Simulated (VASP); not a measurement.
These are PBE GGA, VASP's PBE PAW potentials (set 64) (plane waves; VASP) values and carry that method's errors.

The input files of a VASP run:

**INCAR**
```
! general
SYSTEM   =  Pt, (111) planes slid
PREC     =  Normal
ENCUT    =  400
LREAL    =  Auto   ! projection in real space or not
LASPH    =  .TRUE.   ! aspherical one-centre terms
SYMPREC  =  1E-4

! electronic loop
EDIFF    =  1E-5
NELM     =  100   ! most electronic steps
NELMIN   =  4
ALGO     =  Normal   ! blocked Davidson
LMAXMIX  =  6

! smearing
ISMEAR   =  1   ! Methfessel-Paxton
SIGMA    =  0.1

! functional
GGA      =  PE   ! PBE

! ions
IBRION   =  2   ! conjugate gradients
NSW      =  0   ! most ionic steps
ISIF     =  2
EDIFFG   =  -0.03   ! ionic stop

! output
LWAVE    =  .TRUE.
LCHARG   =  .FALSE.
```

### POSCAR
```
Pt, (111) planes slid
1
    2.7718590000     0.0000000000     0.0000000000
   -1.3859290000     2.4005000000     0.0000000000
    0.5197230000     0.3000620000    20.3689170000
Pt
9
Direct
 -0.0000250000  -0.0000120000   0.0001000000
  0.6388640000   0.3194320000   0.1112110000
  0.2777530000   0.6388760000   0.2223220000
 -0.0833580000  -0.0416790000   0.3334330000
  0.5555310000   0.2777650000   0.4445440000
  0.1944190000   0.5972100000   0.5556560000
 -0.1666920000  -0.0833460000   0.6667670000
  0.4721970000   0.2360990000   0.7778780000
  0.1110860000   0.5555430000   0.8889890000
```

### KPOINTS
```
Automatic mesh
0
Gamma
14 14 2
0 0 0
```

POTCAR, in this order: Pt (PBE.64 set). Program: vasp_std.

Output of the run:

OSZICAR:
```
       N       E                     dE             d eps       ncg     rms          rms(c)
DAV:   1     0.507167011208E+03    0.50717E+03   -0.39337E+04 12536   0.130E+03
DAV:   2    -0.382033024453E+02   -0.54537E+03   -0.51945E+03 13692   0.313E+02
DAV:   3    -0.577199841268E+02   -0.19517E+02   -0.18494E+02 13838   0.555E+01
DAV:   4    -0.580386945510E+02   -0.31871E+00   -0.31733E+00 13454   0.701E+00
DAV:   5    -0.580450617985E+02   -0.63672E-02   -0.63647E-02 13680   0.905E-01    0.390E+01
DAV:   6    -0.550512292668E+02    0.29938E+01   -0.65147E+00 12714   0.127E+01    0.207E+01
DAV:   7    -0.559963022316E+02   -0.94507E+00   -0.61166E+00 13578   0.132E+01    0.142E+01
DAV:   8    -0.554469259695E+02    0.54938E+00   -0.10465E+01 15032   0.173E+01    0.120E+01
DAV:   9    -0.546822323347E+02    0.76469E+00   -0.28347E+00 15042   0.883E+00    0.351E+00
DAV:  10    -0.546856827678E+02   -0.34504E-02   -0.34314E-01 13318   0.322E+00    0.230E+00
DAV:  11    -0.546562409730E+02    0.29442E-01   -0.75109E-02 13390   0.167E+00    0.102E+00
DAV:  12    -0.546573587545E+02   -0.11178E-02   -0.91244E-03 13210   0.544E-01    0.911E-01
DAV:  13    -0.546561384054E+02    0.12203E-02   -0.12807E-03 13362   0.204E-01    0.604E-01
DAV:  14    -0.546549011730E+02    0.12372E-02   -0.26685E-03 13680   0.295E-01    0.185E-01
DAV:  15    -0.546548927594E+02    0.84136E-05   -0.33244E-04 13236   0.110E-01    0.158E-01
DAV:  16    -0.546549019451E+02   -0.91857E-05   -0.15554E-04 11864   0.746E-02    0.138E-01
DAV:  17    -0.546548152708E+02    0.86674E-04   -0.15962E-04  9516   0.673E-02    0.389E-02
DAV:  18    -0.546548084871E+02    0.67837E-05   -0.21775E-05  7346   0.250E-02
   1 F= -.54654808E+02 E0= -.54653777E+02  d E =-.309526E-02
```

**OUTCAR**
```
------------------------ aborting loop because EDIFF is reached ----------------------------------------
  FORCE on cell =-STRESS in cart. coord.  units (eV):
  Direction    XX          YY          ZZ          XY          YZ          ZX
  --------------------------------------------------------------------------------------
  Total        7.9707998      8.1211827      9.9255166     -0.1302355     -0.0905069     -0.1567635
  in kB       94.2262048     96.0039446    117.3337410     -1.5395686     -1.0699201     -1.8531678
  external PRESSURE =     102.5212968 kB  Pullay stress =       0.0000000 kB
  volume of cell :      135.53
      direct lattice vectors                 reciprocal lattice vectors
     2.771859000  0.000000000  0.000000000     0.360768712  0.208289864 -0.012273587
    -1.385929000  2.400500000  0.000000000     0.000000000  0.416579879 -0.006136791
     0.519723000  0.300062000 20.368917000     0.000000000  0.000000000  0.049094412
 POSITION                                       TOTAL-FORCE (eV/Angst)
 -----------------------------------------------------------------------------------
      1.38593      2.40050      0.00204        -0.238429     -0.137657      0.367122
      1.38593      0.80017      2.26525         0.091353      0.052743      0.099855
      0.00000      1.60033      4.52846         0.000992      0.000573     -0.008495
      1.38593      2.40050      6.79167        -0.013844     -0.007993     -0.007342
      1.38593      0.80017      9.05488        -0.000000      0.000000     -0.000000
     -0.00000      1.60033     11.31811         0.013844      0.007993      0.007342
      1.38593      2.40050     13.58132        -0.000992     -0.000573      0.008495
      1.38593      0.80017     15.84453        -0.091353     -0.052743     -0.099855
     -0.00000      1.60033     18.10774         0.238429      0.137657     -0.367122
 -----------------------------------------------------------------------------------
    total drift:                                0.000028     -0.000429      0.002010
  FREE ENERGIE OF THE ION-ELECTRON SYSTEM (eV)
  ---------------------------------------------------
  free  energy   TOTEN  =       -54.6548084871 eV

  energy  without entropy=      -54.6517132284  energy(sigma->0) =      -54.65377673
```
(Selected blocks of OUTCAR.)

The cell is a supercell, built from Pt (fcc). VASP warned that the highest band is occupied, so more bands are needed.
